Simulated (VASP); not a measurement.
# LaAgSO (P1) in VASP: a series of runs, part 2 of 2

VASP 6.6.1.

**4. Single point, PBE**

This run uses another cell than the first one, of 19.76 Å³/atom.

Contents of INCAR:

```
ALGO = Normal ; EDIFF = 1E-6
ENCUT = 520 ; GGA = PE
GGA_COMPAT = F ; ISIF = 2
ISMEAR = 1 ; LASPH = T
LCHARG = F ; LMAXMIX = 6
LREAL = F ; LWAVE = F
NBANDS = 44 ; NELM = 200
PREC = Accurate ; SIGMA = 0.15
```

Contents of KPOINTS:

```
k-points
0
Gamma
  4 4 2
```

Contents of POSCAR:

```
LaAgSO
1.0
    4.2789130000     -0.0500680000      0.1248940000
   -0.0500680000      4.0178550000      0.1287860000
    0.2783170000      0.2869890000      9.2150390000
La S O Ag
2 2 2 2
Direct
    0.2071865412      0.3018184710      0.1324147028
    0.7527245325      0.7371712982      0.8499908551
    0.2449427865      0.2903036233      0.6897927478
    0.8230145674      0.7473549170      0.3006421968
    0.7495817566      0.2484760455      0.9904015056
    0.2959679869      0.7413078134      0.9858956979
    0.7422347527      0.2380468377      0.4878846669
    0.2627666514      0.7862924220      0.5195818017
```

Potentials or basis: VASP PAW PBE potentials, release 64 (La, S, O, Ag).

The run is started by

```sh
$ cat potpaw_PBE.64/La/POTCAR potpaw_PBE.64/S/POTCAR potpaw_PBE.64/O/POTCAR potpaw_PBE.64/Ag/POTCAR > POTCAR
$ mpirun -np 1 vasp_std > vasp.out
```

OUTCAR:

```text
EDIFF = 1E-6
   ENCUT = 520
   GGA = PE
   ISIF = 2
   ISMEAR = 1
   LASPH = T
   LREAL = F
   NELM = 200
   PREC = Accurate

 ion  position               nearest neighbor table
   1  0.207  0.302  0.132-   6 2.17   5 2.43   5 2.62   6 2.72   4 2.92   4 3.03
   2  0.753  0.737  0.850-   6 2.26   5 2.28   5 2.50   6 2.71   3 3.16   8 3.64
   3  0.245  0.290  0.690-   8 2.46   8 2.64   7 2.77   7 2.94   2 3.16
   4  0.823  0.747  0.301-   7 2.60   7 2.72   8 2.85   1 2.92   1 3.03   8 3.06
   5  0.750  0.248  0.990-   2 2.28   1 2.43   2 2.50   1 2.62
   6  0.296  0.741  0.986-   1 2.17   2 2.26   2 2.71   1 2.72
   7  0.742  0.238  0.488-   4 2.60   8 2.70   4 2.72   3 2.77   8 2.92   3 2.94   8 3.06   8 3.14

   8  0.263  0.786  0.520-   3 2.46   3 2.64   7 2.70   4 2.85   7 2.92   4 3.06   7 3.06   7 3.14
                             2 3.64

  LATTYP: Found a triclinic cell.
 ALAT       =     9.8278782755
 B/A-ratio  =     0.4090639057
 C/A-ratio  =     0.4356004421
 COS(alpha) =     0.0232017027
 COS(beta)  =     0.0648092338
 COS(gamma) =     0.3501954223

  Lattice vectors:

 A1 = (   0.3283850000,  -3.7308660000,   9.0862530000)
 A2 = (   0.0500680000,  -4.0178550000,  -0.1287860000)
 A3 = (   4.2789130000,  -0.0500680000,   0.1248940000)

Analysis of symmetry for initial positions (statically):
=====================================================================
 Subroutine PRICEL returns:
 Original cell was already a primitive cell.

 Routine SETGRP: Setting up the symmetry group for a
 triclinic supercell.

 Subroutine GETGRP returns: Found  1 space group operations
 (whereof  1 operations were pure point group operations)
 out of a pool of  2 trial point group operations.

The static configuration has the point symmetry C_1 .

Analysis of symmetry for dynamics (positions and initial velocities):
=====================================================================
 Subroutine PRICEL returns:
 Original cell was already a primitive cell.

 Routine SETGRP: Setting up the symmetry group for a
 triclinic supercell.

 Subroutine GETGRP returns: Found  1 space group operations
 (whereof  1 operations were pure point group operations)
 out of a pool of  2 trial point group operations.

The dynamic configuration has the point symmetry C_1 .

 Subroutine INISYM returns: Found  1 space group operations
 (whereof  1 operations are pure point group operations),
 and found     1 'primitive' translations

----------------------------------------------------------------------------------------

                                     Primitive cell

  volume of cell :     158.1009

  direct lattice vectors                    reciprocal lattice vectors
     4.278913000 -0.050068000  0.124894000     0.233950113  0.003144965 -0.007163818
    -0.050068000  4.017855000  0.128786000     0.003144964  0.249180003 -0.007855335
     0.278317000  0.286989000  9.215039000    -0.003214744 -0.003525073  0.108725137

  length of vectors
     4.281028122  4.020230272  9.223706783     0.234080897  0.249323627  0.108829757

  position of ions in fractional coordinates (direct lattice)
     0.207186541  0.301818471  0.132414703
[... 38 lines left out ...]
     0.000000000  0.000000000  0.000000000

 Subroutine IBZKPT returns following result:
 ===========================================

 Found     20 irreducible k-points:

 Following reciprocal coordinates:
            Coordinates               Weight
  0.000000  0.000000  0.000000      1.000000
  0.250000 -0.000000  0.000000      2.000000
  0.500000 -0.000000  0.000000      1.000000
 -0.000000  0.250000 -0.000000      2.000000
  0.250000  0.250000  0.000000      2.000000
  0.500000  0.250000 -0.000000      2.000000
[... 12 lines left out ...]
  0.250000  0.500000  0.500000      2.000000
  0.500000  0.500000  0.500000      1.000000
   k-points           NKPTS =     20   k-points in BZ     NKDIM =     20   number of bands    NBANDS=     44
   number of dos      NEDOS =    301   number of ions     NIONS =      8
   total plane-waves  NPLWV =  67200
   dimension x,y,z NGX =    32 NGY =   30 NGZ =   70
   dimension x,y,z NGXF=    64 NGYF=   60 NGZF=  140
   ions per type =               2   2   2   2
   NGX,Y,Z   is equivalent  to a cutoff of  12.43, 12.41, 12.62 a.u.
   NGXF,Y,Z  is equivalent  to a cutoff of  24.85, 24.81, 25.23 a.u.
 SYSTEM =  unknown system
   PREC   = accura    normal or accurate (medium, high low for compatibility)
   ISTART =      0    job   : 0-new  1-cont  2-samecut
   ICHARG =      2    charge: 1-file 2-atom 10-const
   ISPIN  =      1    spin polarized calculation?
   LNONCOLLINEAR =      F non collinear calculations
   LSORBIT =      F    spin-orbit coupling
   LASPH  =      T    aspherical Exc in radial PAW
   ENCUT  =  520.0 eV  38.22 Ry    6.18 a.u.   7.96  7.47 17.15*2*pi/ulx,y,z
   NELM   =    200;   NELMIN=  2; NELMDL= -5     # of ELM steps
   EDIFF  = 0.1E-05   stopping-criterion for ELM
   LREAL  =      F    real-space projection
[... 7 lines left out ...]
   TEBEG  =    0.0;   TEEND  =   0.0 temperature during run
   PSTRESS=    0.0 pullay stress
   NELECT =      68.0000    total number of electrons
   NUPDOWN=      -1.0000    fix difference up-down
   EMIN   =  10.00;   EMAX   =-10.00  energy-range for DOS
   EFERMI =   0.00;   METHOD = LEGACY
   ISMEAR =     1;   SIGMA  =   0.15  broadening in eV -4-tet -1-fermi 0-gaus
   EFERMI_NEDOS =   21; number of points for ismear=-14 and -15
   IALGO  =     38    algorithm
   IMIX   =      4    mixing-type and parameters
     AMIX     =   0.40;   BMIX     =  1.00
     AMIX_MAG =   1.60;   BMIX_MAG =  1.00
  volume/ion in A,a.u.               =      19.76       133.36
  Fermi-wavevector in a.u.,A,eV,Ry     =   1.235757  2.335242 20.777386  1.527095
  Thomas-Fermi vector in A             =   2.370393
   LORBIT       =      0    0 simple, 1 ext, 2 COOP (PROOUT), +10 PAW based schemes
   GGA     = PE    functional components
   LHFCALC =     F    Hartree Fock is set to
   AEXX    =    0.0000 exact exchange contribution
   IVDW    =     0    specifies the selected vdW correction
   LEPSILON=     F    determine dielectric tensor
   LRPA    =     F    only Hartree local field effects (RPA)
 non-spin polarized calculation
 Methfessel and Paxton  Order N= 1 SIGMA  =   0.15
  energy-cutoff  :      520.00
  volume of cell :      158.10
 maximum number of plane-waves:      4300
   NGX = 15   NGY = 15   NGZ = 35

 number of electron      67.9999993 magnetization

 Free energy of the ion-electron system (eV)
  ---------------------------------------------------
  ext. energy  EPLUGINS =         0.00000000
  ---------------------------------------------------
  free energy    TOTEN  =       -48.52211924 eV

  energy without entropy =      -48.52322516  energy(sigma->0) =      -48.52248788

 E-fermi :   6.1586     XC(G=0): -10.3004

 val. band max:        6.0657716309   @ k =   0.0000   0.0000   0.0000
 cond. band min:       7.3777211194   @ k =   0.0000   0.0000   0.0000
 fundamental gap:      1.3119494885
 Fermi energy:         6.1585618106

 k-point     1 :       0.0000    0.0000    0.0000
  band No.  band energies     occupation
      1     -25.0435      2.00000
      2     -24.8867      2.00000
      3     -12.0187      2.00000
      4     -10.8047      2.00000
      5      -8.8821      2.00000
      6      -8.7001      2.00000
[... 929 lines left out ...]
     43      10.0640      0.00000
     44      10.1215      0.00000

------------------------ aborting loop because EDIFF is reached ----------------------------------------

  FORCE on cell =-STRESS in cart. coord.  units (eV):
  Direction    XX          YY          ZZ          XY          YZ          ZX
  --------------------------------------------------------------------------------------
  -------------------------------------------------------------------------------------
  Total       -3.1877731      2.4687197     -1.0809002      0.9457342     -4.2542132     -1.2716259
  in kB      -32.3045397     25.0177327    -10.9537229      9.5839661    -43.1117256    -12.8865157
  external PRESSURE =      -6.0801766 kB  Pullay stress =       0.0000000 kB

 VOLUME and BASIS-vectors are now :
 -----------------------------------------------------------------------------
  energy-cutoff  :      520.00
  volume of cell :      158.10
      direct lattice vectors                 reciprocal lattice vectors
     4.278913000 -0.050068000  0.124894000     0.233950113  0.003144965 -0.007163818
    -0.050068000  4.017855000  0.128786000     0.003144964  0.249180003 -0.007855335
     0.278317000  0.286989000  9.215039000    -0.003214744 -0.003525073  0.108725137

 POSITION                                       TOTAL-FORCE (eV/Angst)
 -----------------------------------------------------------------------------------
      0.90828      1.24029      1.28495         0.709988     -1.370928     -0.842700
      3.42050      3.16810      8.02165         0.252266      0.600081      0.711406
      1.22553      1.35210      6.42445         0.316729     -0.599112     -0.165580
      3.56786      3.04784      2.96947        -0.379674      0.260975      0.656726
      3.47060      1.24505      9.25221         0.453810      0.222712      0.228217
      1.50370      3.24659      9.21750        -1.198415      0.617112     -0.057709
      3.29983      1.05929      4.61923         0.255490      0.351709     -0.072128
      1.22960      3.29517      4.92205        -0.410195     -0.082548     -0.458232
 -----------------------------------------------------------------------------------
    total drift:                                0.000822      0.000268     -0.000438

  FREE ENERGIE OF THE ION-ELECTRON SYSTEM (eV)
  ---------------------------------------------------
  free  energy   TOTEN  =       -48.5221192389 eV

  energy  without entropy=      -48.5232251575  energy(sigma->0) =      -48.52248788
```

Wall time 3.2 min (1 thread of Intel Xeon (Emerald Rapids), shared host); peak memory 0.34 GiB.

What came out:

```
Free energy            : -48.5221 eV
Pressure               : -0.6 GPa
Largest force          : 1.759 eV/Å
Band gap on the k mesh : 1.31 eV
```

Forces on the atoms (eV/Å):
```
La   0.710 -1.371 -0.843
La   0.252  0.600  0.711
S    0.317 -0.599 -0.166
S   -0.380  0.261  0.657
O    0.454  0.223  0.228
O   -1.198  0.617 -0.058
Ag   0.255  0.352 -0.072
Ag  -0.410 -0.083 -0.458
```

Stress tensor (GPa, compression positive):
```
-3.23  0.96 -1.29
 0.96  2.50 -4.31
-1.29 -4.31 -1.10
```

Levels at points of the mesh, in eV from the valence-band top:
```
           k point  band 30  band 31  band 32  band 33  band 34  band 35  band 36  band 37  band 38  band 39
(0.00, 0.00, 0.00)    -1.46    -0.97    -0.66    -0.41     0.00     1.31     2.87     3.15     3.25     3.74
(0.50, 0.00, 0.00)    -1.79    -0.95    -0.74    -0.62    -0.41     2.01     2.44     3.42     3.49     3.81
(0.00, 0.50, 0.00)    -1.65    -1.17    -0.92    -0.81    -0.50     2.13     2.81     3.20     3.46     3.67
(0.50, 0.50, 0.00)    -1.59    -1.50    -1.40    -1.27    -1.20     2.68     2.98     3.62     3.77     3.82
(0.00, 0.00, 0.50)    -1.35    -1.08    -0.72    -0.53    -0.16     1.76     2.73     3.06     3.33     3.74
(0.50, 0.00, 0.50)    -1.60    -0.97    -0.67    -0.53    -0.39     2.13     2.41     3.37     3.50     3.78
(0.00, 0.50, 0.50)    -1.47    -1.16    -0.92    -0.83    -0.58     2.15     2.89     3.31     3.43     3.65
(0.50, 0.50, 0.50)    -1.54    -1.42    -1.38    -1.21    -1.13     2.73     3.04     3.68     3.74     3.76
```

Caveat: the stress differs along the axes, from -3 to 3 GPa; spin-orbit coupling is left out, which moves the levels of the heavy elements; forces of over 1 eV/Å act on the atoms, so gaps and moduli don't describe the material at rest.

**5. Summary**

| cell | gap on the mesh (eV) | pressure (GPa) | largest force (eV/Å) |
| --- | --- | --- | --- |
| a = 4.255, b = 3.996, c = 9.168 Å, angles 86.4, 86.6, 91.3°, 8 atoms, atomic positions A | 1.28 | -0.1 | 1.15 |
| a = 4.273, b = 4.012, c = 9.206 Å, angles 86.4, 86.6, 91.3°, 8 atoms, atomic positions B | 1.30 | -1.0 | 1.50 |
| a = 4.281, b = 4.020, c = 9.224 Å, angles 86.4, 86.6, 91.3°, 8 atoms, atomic positions C | 1.31 | -0.6 | 1.76 |

Alike in all rows: task single point; level PBE; potentials or basis VASP PAW PBE potentials, release 64 (La, S, O, Ag); no spin polarisation; k mesh 4 × 4 × 2; cutoff (eV) 520; smearing methfessel-paxton 0.15 eV.

Caveats: spin-orbit coupling is left out, which moves the levels of the heavy elements; forces of over 1 eV/Å act on the atoms, so gaps and moduli don't describe the material at rest; the stress differs along the axes, from -3 to 3 GPa (at least some runs); the stress differs along the axes, from -4 to 2 GPa (at least some runs).

Total energies depend on the potentials used, so only differences within one code and one set of settings carry meaning.
